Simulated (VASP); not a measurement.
OSZICAR of a VASP run on MoP (space group P-6m2):

**OSZICAR**
```
       N       E                     dE             d eps       ncg     rms          rms(c)
DAV:   1     0.778524048853E+02    0.77852E+02   -0.91034E+03  4938   0.118E+03
DAV:   2    -0.413656170292E+02   -0.11922E+03   -0.11694E+03  5929   0.330E+02
DAV:   3    -0.438323045103E+02   -0.24667E+01   -0.24430E+01  6132   0.454E+01
DAV:   4    -0.438491056681E+02   -0.16801E-01   -0.16816E-01  5464   0.392E+00
DAV:   5    -0.438492556578E+02   -0.14999E-03   -0.15051E-03  6184   0.350E-01    0.247E+01
DAV:   6    -0.363621315748E+02    0.74871E+01   -0.70006E+00  5479   0.295E+01    0.467E+00
DAV:   7    -0.363560656503E+02    0.60659E-02   -0.54299E-01  5214   0.781E+00    0.367E+00
DAV:   8    -0.363254379113E+02    0.30628E-01   -0.30723E-01  4999   0.556E+00    0.741E-01
DAV:   9    -0.364587387270E+02   -0.13330E+00   -0.10046E-01  4944   0.336E+00    0.221E-01
DAV:  10    -0.364600059340E+02   -0.12672E-02   -0.42263E-03  5784   0.657E-01    0.140E-01
DAV:  11    -0.364589664103E+02    0.10395E-02   -0.34259E-03  5054   0.603E-01    0.766E-02
DAV:  12    -0.364603752150E+02   -0.14088E-02   -0.14329E-03  4944   0.368E-01    0.428E-02
DAV:  13    -0.364606169702E+02   -0.24176E-03   -0.21599E-04  5169   0.157E-01    0.237E-02
DAV:  14    -0.364605946741E+02    0.22296E-04   -0.18533E-05  5949   0.427E-02    0.609E-03
DAV:  15    -0.364606146560E+02   -0.19982E-04   -0.90849E-06  5039   0.285E-02    0.242E-03
DAV:  16    -0.364606107333E+02    0.39228E-05   -0.14569E-06  5554   0.126E-02    0.241E-03
DAV:  17    -0.364606120795E+02   -0.13462E-05   -0.38317E-08  2617   0.219E-03    0.143E-03
DAV:  18    -0.364606109809E+02    0.10986E-05   -0.17948E-07  3776   0.415E-03    0.483E-04
DAV:  19    -0.364606116537E+02   -0.67272E-06   -0.11433E-08  2467   0.113E-03    0.173E-04
DAV:  20    -0.364606115210E+02    0.13269E-06   -0.14383E-09  2457   0.382E-04    0.686E-05
DAV:  21    -0.364606116821E+02   -0.16111E-06   -0.38615E-10  2457   0.222E-04    0.156E-05
DAV:  22    -0.364606116192E+02    0.62887E-07   -0.58786E-11  2457   0.796E-05
   1 F= -.36460612E+02 E0= -.36460612E+02  d E =0.000000E+00
       N       E                     dE             ncg
```

Q: Which electronic solver shows in the log?

A: It is blocked Davidson (ALGO = Normal, or the opening steps of other solvers). The INCAR had ALGO = Normal.

Q: Can the final energy be trusted as converged?

A: The run converged. It stopped with EDIFF = 1E-7, NELM = 100 (r2SCAN meta-GGA, plane waves, VASP's PBE PAW potentials (set 64)).

The structure comes from a computed database's MoP entry (P-6m2); how it stands against other phases isn't given here. It was relaxed first. The electron count is odd and the run is not spin-polarised, which forces a metal.
